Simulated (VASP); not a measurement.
Band gaps of BaTiO₃ (tetragonal perovskite) from VASP (PAW), without and with spin-orbit coupling. Semilocal levels are at their own relaxed cell, hybrids and mBJ at PBE's; 0.00 means no gap at that level.  Unless said otherwise, spin-orbit coupling is left out, though it shifts the bands of the heavy elements here.

The cell of the PBEsol run:

```yaml
crystal:
  lattice:
    - [3.96612, 0.00000, 0.00000]
    - [0.00000, 3.96612, 0.00000]
    - [0.00000, 0.00000, 4.07732]
  atoms:
    - { symbol: Ba, position: [0.00000, 0.00000, 0.00389] }
    - { symbol: Ti, position: [0.50000, 0.50000, 0.52057] }
    - { symbol: O, position: [0.50000, 0.50000, 0.97100] }
    - { symbol: O, position: [0.00000, 0.50000, 0.48427] }
    - { symbol: O, position: [0.50000, 0.00000, 0.48427] }
```

| level | gap without SOC (eV) | gap with SOC (eV) |
|---|---|---|
| PBEsol | 1.765 | [?] |

Q: What belongs in place of [?]?

A: 
- PBEsol, gap with SOC (eV): 1.764. Spin-orbit coupling leaves this gap almost unchanged.

Only levels that ran to the end are used. Left out are those held back, those with too coarse a band path, GW runs whose mesh misses a band edge, hybrids' fits of cells that aren't cubic and levels without matching references; a question may draw on a part of the rest.

The compound is BaTiO3 in the tetragonal perovskite structure. It was relaxed first. Symmetry was kept, so distortions that lower it aren't found.
